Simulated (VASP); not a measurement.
VASP runs on Na3SbSe4 (space group I-43m) share one base input (PBEsol GGA, plane waves, VASP's PBE PAW potentials (set 64)) and change the settings named in each case.

### INCAR
```
! general
SYSTEM =Na3SbSe4
PREC   =Accurate
ENCUT  =300
LREAL  =.False.
LASPH  =.True.

! electronic loop
EDIFF  =1E-6
NELM   =100
ALGO   =Normal
LMAXMIX=4

! smearing
ISMEAR =0
SIGMA  =0.01

! functional
GGA    =PS

! ions
ISIF   =2

! output
LWAVE  =.False.
LCHARG =.False.
```

File KPOINTS:
```
Automatic mesh
0
Gamma
4 4 4
0 0 0
```

File POSCAR:
```
Na3SbSe4
7.490910
 -0.5000000000   0.5000000000   0.5000000000
  0.5000000000  -0.5000000000   0.5000000000
  0.5000000000   0.5000000000  -0.5000000000
Na Sb Se
3 1 4
direct
  0.5000000000   0.0000000000   0.5000000000
  0.0000000000   0.5000000000   0.5000000000
  0.5000000000   0.5000000000   0.0000000000
  0.0000000000   0.0000000000   0.0000000000
  0.0000000000   0.0000000000   0.3841800000
  0.0000000000   0.3841800000   0.0000000000
  0.6158200000   0.6158200000   0.6158200000
  0.3841800000   0.0000000000   0.0000000000
```

POTCAR, in this order: Na_pv Sb Se (PBE.64 set). Program: vasp_std.

```tsv
change	E(σ→0) (eV/atom)	pressure (GPa)	largest force (eV/Å)
base run	-3.7222	-0.26	0.171
GGA removed, POTCAR Na_pv Sb Se (LDA.64 set)	-3.9172	-1.70	0.068
GGA_COMPAT = .FALSE., LNONCOLLINEAR = .TRUE., LSORBIT = .TRUE., MAGMOM = 0.0 0.0 0.0 0.0 0.0 0.0 0.0 0.0 0.0 0.0 0.0 0.0 0.0 0.0 0.0 0.0 0.0 0.0 0.0 0.0 0.0 0.0 0.0 0.0, program vasp_ncl	-3.7405	?	?
KPOINTS 7×7×7 Γ-centred mesh	-3.7223	-0.26	0.171
```

### Question
What belongs in the gaps?

### Answer

- GGA_COMPAT = .FALSE., LNONCOLLINEAR = .TRUE., LSORBIT = .TRUE., MAGMOM = 0.0 0.0 0.0 0.0 0.0 0.0 0.0 0.0 0.0 0.0 0.0 0.0 0.0 0.0 0.0 0.0 0.0 0.0 0.0 0.0 0.0 0.0 0.0 0.0, program vasp_ncl, pressure (GPa): -0.20
- GGA_COMPAT = .FALSE., LNONCOLLINEAR = .TRUE., LSORBIT = .TRUE., MAGMOM = 0.0 0.0 0.0 0.0 0.0 0.0 0.0 0.0 0.0 0.0 0.0 0.0 0.0 0.0 0.0 0.0 0.0 0.0 0.0 0.0 0.0 0.0 0.0 0.0, program vasp_ncl, largest force (eV/Å): 0.189

Energies of different potentials or functionals have different zeros.  Unless said otherwise, spin-orbit coupling is left out, though it shifts the bands of the heavy elements here. At 300 eV the pressure can carry a Pulay error.

Left out are runs that ran out of time, are held back, or changed the cell or the kind of run, fixed moments of cells without a moment, rows past the twelfth, gaps on odd meshes, pressures of charged cells and columns that move by less than the noise.

The structure comes from a computed database's Na3SbSe4 entry (I-43m); how it stands against other phases isn't given here. The cell was not relaxed at this level, forces remain on its atoms.
